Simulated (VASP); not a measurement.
Output of a VASP run:

OUTCAR:
```
 ion  position               nearest neighbor table
   1  0.250  0.250  0.250-   3 1.88   3 1.88   3 1.88   3 1.88   2 2.18   2 2.18   2 2.18   2 2.18
                             2 2.18   2 2.18
   2  0.750  0.750  0.750-   3 1.88   3 1.88   3 1.88   3 1.88   1 2.18   1 2.18   1 2.18   1 2.18
                             1 2.18   1 2.18
   3  0.000  0.000  0.000-   2 1.88   2 1.88   2 1.88   1 1.88   2 1.88   1 1.88   1 1.88   1 1.88
  LATTYP: Found a face centered cubic cell.
 ALAT       =     4.3527642334
 Subroutine PRICEL returns:
 Original cell was already a primitive cell.
 Subroutine GETGRP returns: Found 48 space group operations
The static configuration has the point symmetry O_h .
The dynamic configuration has the point symmetry O_h .
 Subroutine INISYM returns: Found 48 space group operations
 Subroutine IBZKPT returns following result:
 Found     29 irreducible k-points:

 Following reciprocal coordinates:
            Coordinates               Weight
  0.000000  0.000000  0.000000      1.000000
  0.125000  0.000000  0.000000      8.000000
  0.250000  0.000000  0.000000      8.000000
  0.375000  0.000000  0.000000      8.000000
  0.500000  0.000000  0.000000      4.000000
  0.125000  0.125000  0.000000      6.000000
  0.250000  0.125000  0.000000     24.000000
  0.375000  0.125000  0.000000     24.000000
  0.500000  0.125000  0.000000     24.000000
 -0.375000  0.125000  0.000000     24.000000
 -0.250000  0.125000  0.000000     24.000000
 -0.125000  0.125000  0.000000     12.000000
  0.250000  0.250000  0.000000      6.000000
  0.375000  0.250000  0.000000     24.000000
  0.500000  0.250000  0.000000     24.000000
 -0.375000  0.250000  0.000000     24.000000
 -0.250000  0.250000  0.000000     12.000000
  0.375000  0.375000  0.000000      6.000000
  0.500000  0.375000  0.000000     24.000000
 -0.375000  0.375000  0.000000     12.000000
  0.500000  0.500000  0.000000      3.000000
  0.375000  0.250000  0.125000     24.000000
  0.500000  0.250000  0.125000     48.000000
 -0.375000  0.250000  0.125000     24.000000
  0.500000  0.375000  0.125000     24.000000
 -0.375000  0.375000  0.125000     48.000000
 -0.250000  0.375000  0.125000     24.000000
 -0.375000  0.500000  0.125000     12.000000
 -0.250000  0.500000  0.250000      6.000000
   k-points           NKPTS =     29   k-points in BZ     NKDIM =     29   number of bands    NBANDS=      8
   number of dos      NEDOS =    301   number of ions     NIONS =      3
   total plane-waves  NPLWV =  13824
   dimension x,y,z NGX =    24 NGY =   24 NGZ =   24
   dimension x,y,z NGXF=    48 NGYF=   48 NGZF=   48
   ions per type =               2   1
   PREC   = accura    normal or accurate (medium, high low for compatibility)
   ISTART =      0    job   : 0-new  1-cont  2-samecut
   ICHARG =      2    charge: 1-file 2-atom 10-const
   ISPIN  =      1    spin polarized calculation?
   LNONCOLLINEAR =      F non collinear calculations
   LSORBIT =      F    spin-orbit coupling
   INIWAV =      1    electr: 0-lowe 1-rand  2-diag
   ENCUT  =  520.0 eV  38.22 Ry    6.18 a.u.   5.72  5.72  5.72*2*pi/ulx,y,z
   NELM   =    100;   NELMIN=  2; NELMDL= -5     # of ELM steps
   EDIFF  = 0.1E-05   stopping-criterion for ELM
   LREAL  =      F    real-space projection
   NLSPLINE    = F    spline interpolate recip. space projectors
   LMAXMIX     =    2 max onsite mixed and CHGCAR
   VOSKOWN=      0    Vosko Wilk Nusair interpolation
   EDIFFG = -.2E-01   stopping-criterion for IOM
   NSW    =     60    number of steps for IOM
   NBLOCK =      1;   KBLOCK =     60    inner block; outer block
   IBRION =      2    ionic relax: 0-MD 1-quasi-New 2-CG
   NFREE  =      1    steps in history (QN), initial steepest desc. (CG)
   ISIF   =      3    stress and relaxation
   ISYM   =      2    0-nonsym 1-usesym 2-fastsym
   TEIN   =    0.0    initial temperature
   TEBEG  =    0.0;   TEEND  =   0.0 temperature during run
   SMASS  =  -3.00    Nose mass-parameter (am)
   PSTRESS=    0.0 pullay stress
   NELECT =       8.0000    total number of electrons
...
```

### OSZICAR
```
       N       E                     dE             d eps       ncg     rms          rms(c)
DAV:   1     0.950000658611E+01    0.95000E+01   -0.41200E+03   464   0.916E+02
DAV:   2    -0.148530369087E+02   -0.24353E+02   -0.22919E+02   680   0.129E+02
DAV:   3    -0.155407501282E+02   -0.68771E+00   -0.67583E+00   568   0.208E+01
DAV:   4    -0.155452428501E+02   -0.44927E-02   -0.44927E-02   720   0.180E+00
DAV:   5    -0.155452471459E+02   -0.42958E-05   -0.42958E-05   576   0.415E-02    0.623E+00
DAV:   6    -0.141771217565E+02    0.13681E+01   -0.62196E+00   504   0.146E+01    0.203E+00
DAV:   7    -0.141682108190E+02    0.89109E-02   -0.15281E-01   736   0.344E+00    0.129E+00
DAV:   8    -0.141961273496E+02   -0.27917E-01   -0.65579E-02   464   0.283E+00    0.179E-01
DAV:   9    -0.141961422646E+02   -0.14915E-04   -0.35784E-04   744   0.203E-01    0.142E-01
DAV:  10    -0.141961443002E+02   -0.20356E-05   -0.61335E-04   464   0.364E-01    0.709E-03
DAV:  11    -0.141961407753E+02    0.35249E-05   -0.42077E-06   728   0.235E-02    0.580E-03
DAV:  12    -0.141961389471E+02    0.18282E-05   -0.60610E-06   480   0.372E-02    0.306E-03
DAV:  13    -0.141961390874E+02   -0.14036E-06   -0.12508E-07   304   0.262E-03
   1 F= -.14196139E+02 E0= -.14196139E+02  d E =-.141961E+02
```

OUTCAR:
```
------------------------ aborting loop because EDIFF is reached ----------------------------------------
  FORCE on cell =-STRESS in cart. coord.  units (eV):
  Direction    XX          YY          ZZ          XY          YZ          ZX
  --------------------------------------------------------------------------------------
  Total       -0.0001558     -0.0001558     -0.0001558     -0.0000000      0.0000000      0.0000000
  in kB       -0.0121109     -0.0121109     -0.0121109     -0.0000000      0.0000000      0.0000000
  external PRESSURE =      -0.0121109 kB  Pullay stress =       0.0000000 kB
  volume of cell :       20.62
      direct lattice vectors                 reciprocal lattice vectors
     0.000000000  2.176382117  2.176382117    -0.229739068  0.229739068  0.229739068
     2.176382117  0.000000000  2.176382117     0.229739068 -0.229739068  0.229739068
     2.176382117  2.176382117  0.000000000     0.229739068  0.229739068 -0.229739068
  FREE ENERGIE OF THE ION-ELECTRON SYSTEM (eV)
  ---------------------------------------------------
  free  energy   TOTEN  =       -14.1961390874 eV

  energy  without entropy=      -14.1961390874  energy(sigma->0) =      -14.19613909

 reached required accuracy - stopping structural energy minimisation
```
(Selected blocks of OUTCAR.)

**POSCAR**
```
Be2C
1
    0.0000000000     2.1763821167     2.1763821167
    2.1763821167     0.0000000000     2.1763821167
    2.1763821167     2.1763821167    -0.0000000000
Be C
2 1
Direct
  0.2500000000   0.2500000000   0.2500000000
  0.7500000000   0.7500000000   0.7500000000
  0.0000000000   0.0000000000   0.0000000000
```

Write an INCAR and KPOINTS that could have produced this output.

Several could match; the one computed here: the input of the run itself, vdW-DF2, plane waves, VASP's PBE PAW potentials (set 64).

File KPOINTS:
```
Automatic mesh
0
Gamma
8 8 8
0 0 0
```

INCAR:
```
ENCUT = 520   ! plane-wave cut-off (eV)
ZAB_VDW = -1.8867
LREAL = F   ! projection in real space or not
GGA = ML
ISMEAR = 0
EDIFFG = -0.02   ! ionic stop
NSW = 60   ! most ionic steps
LCHARG = F
PREC = Accurate
IBRION = 2
AGGAC = 0.0
ALGO = Normal
SYSTEM = Be2C
LWAVE = F
EDIFF = 1E-6
ISIF = 3   ! ions, shape and volume
SIGMA = 0.05   ! width (eV)
LASPH = T
NELM = 100   ! most electronic steps
LUSE_VDW = T
```

POTCAR, in this order: Be C (PBE.64 set). Program: vasp_std.

The compound is Be2C in the antifluorite structure. It was relaxed first. The start is the result of an earlier pass.
